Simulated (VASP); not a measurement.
Given:

```yaml
crystal:
  lattice:
    - [4.08460, 0.00000, 0.00000]
    - [0.00000, 4.08460, 0.00000]
    - [0.00000, 0.00000, 4.08460]
  atoms:
    - { symbol: Sc, position: [0.00000, 0.00000, 0.00000] }
    - { symbol: Al, position: [0.00000, 0.50000, 0.50000] }
    - { symbol: Al, position: [0.50000, 0.00000, 0.50000] }
    - { symbol: Al, position: [0.50000, 0.50000, 0.00000] }
```

All values below come from r2SCAN meta-GGA, VASP's PBE PAW potentials (set 64) (plane waves; VASP). Run with 480 eV cut-off, 8×8×8 Γ-centred mesh, first-order Methfessel-Paxton smearing of 0.10 eV, potentials Sc_sv Al.

Stress in GPa, positive for a compressed cell; the cube axes lie along x, y and z, and the ions stay on their sites.

| strain | σxx | σyy | σzz |
|---|---|---|---|
| none | 0.06 | 0.06 | 0.06 |
| εxx = -2.0 %, εyy = -2.0 % | 5.42 | 5.42 | 1.87 |
| εxx = -1.0 %, εyy = -1.0 %, εzz = -1.0 % | 3.11 | 3.11 | 3.11 |
| εxx = -0.5 % | 1.05 | 0.29 | 0.29 |

Fit C11 and C12 to these rows, and predict the stress for εxx = +3.0 %, εyy = +3.0 %, εzz = +3.0 %.

Least squares on Δσ_i = −C11 ε_i − C12 (ε_j + ε_k) over all components shown gives C11 = 221 GPa and C12 = 45 GPa, and so σxx, σyy, σzz = -9.24, -9.24, -9.24 GPa. The run gave -6.86, -6.86, -6.86 GPa; the difference holds the non-linear terms and numerical noise.

Left out are shears, moved atoms, failed runs and, from the fit, strains over 2.5 %.

The compound is Al3Sc in the L1_2 structure.
